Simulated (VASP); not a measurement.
Set up this calculation in VASP 6.6.1, as the native input.

* Task: band structure
* Functional: r2SCAN
* Potentials or basis: VASP PAW PBE potentials, release 64 (Ga_d, F)
* Cutoff: 520 eV
* k mesh: 7 × 7 × 7
* Occupations: fermi-dirac, width 0.05 eV
* Spin: spin-orbit coupling, no magnetisation
* Further INCAR settings: ALGO = Normal; EDIFF = 1e-06

The structure of GaF lies in POSCAR:

```
GaF
1.0
    0.0000000000      2.5769602800      2.5769602800
    2.5769602800      0.0000000000      2.5769602800
    2.5769602800      2.5769602800      0.0000000000
Ga F
1 1
Direct
    0.2500000000      0.2500000000      0.2500000000
    0.0000000000      0.0000000000      0.0000000000
```

The cell was built by a generator and needn't be a form met in nature.

These files were run (other wordings do the same):

INCAR

```
SYSTEM = GaF
PREC = Accurate
ENCUT = 520
EDIFF = 1E-6
ISMEAR = -1
SIGMA = 0.05
LREAL = .FALSE.
LASPH = .TRUE.
NELM = 100
ALGO = Normal
ISIF = 2
LWAVE = .FALSE.
LCHARG = .FALSE.
LNONCOLLINEAR = .TRUE.
MAGMOM = 0 0 0 0 0 0
LORBIT = 11
LSORBIT = .TRUE.
GGA_COMPAT = .FALSE.
METAGGA = R2SCAN
LMIXTAU = .TRUE.
```

KPOINTS

```
Automatic mesh
0
G
  7 7 7
  0 0 0
```

KPOINTS_OPT

```
path GXWKGLUWLK,UX
10
line-mode
reciprocal
 0.0000000000  0.0000000000  0.0000000000  G
 0.5000000000  0.0000000000  0.5000000000  X

 0.5000000000  0.0000000000  0.5000000000  X
 0.5000000000  0.2500000000  0.7500000000  W

 0.5000000000  0.2500000000  0.7500000000  W
 0.3750000000  0.3750000000  0.7500000000  K

 0.3750000000  0.3750000000  0.7500000000  K
 0.0000000000  0.0000000000  0.0000000000  G

 0.0000000000  0.0000000000  0.0000000000  G
 0.5000000000  0.5000000000  0.5000000000  L

 0.5000000000  0.5000000000  0.5000000000  L
 0.6250000000  0.2500000000  0.6250000000  U

 0.6250000000  0.2500000000  0.6250000000  U
 0.5000000000  0.2500000000  0.7500000000  W

 0.5000000000  0.2500000000  0.7500000000  W
 0.5000000000  0.5000000000  0.5000000000  L

 0.5000000000  0.5000000000  0.5000000000  L
 0.3750000000  0.3750000000  0.7500000000  K

 0.6250000000  0.2500000000  0.6250000000  U
 0.5000000000  0.0000000000  0.5000000000  X
```

Potentials or basis: VASP PAW PBE potentials, release 64 (Ga_d, F).

Run with:

```sh
$ cat potpaw_PBE.64/Ga_d/POTCAR potpaw_PBE.64/F/POTCAR > POTCAR
$ mpirun -np 1 vasp_ncl > vasp.out
```

Results of the run:

```
Pressure                                              : 12.4 GPa
Valence electrons inside the program's atomic spheres : Ga 11.42; F 6.11
```

Caveat: the PAW data sets were made with another functional, which shifts forces and pressure a little.

Run time: 9.4 min on 1 thread of Intel(R) Xeon(R) Platinum 8559C (Emerald Rapids), on a shared host, peak memory 0.32 GiB.
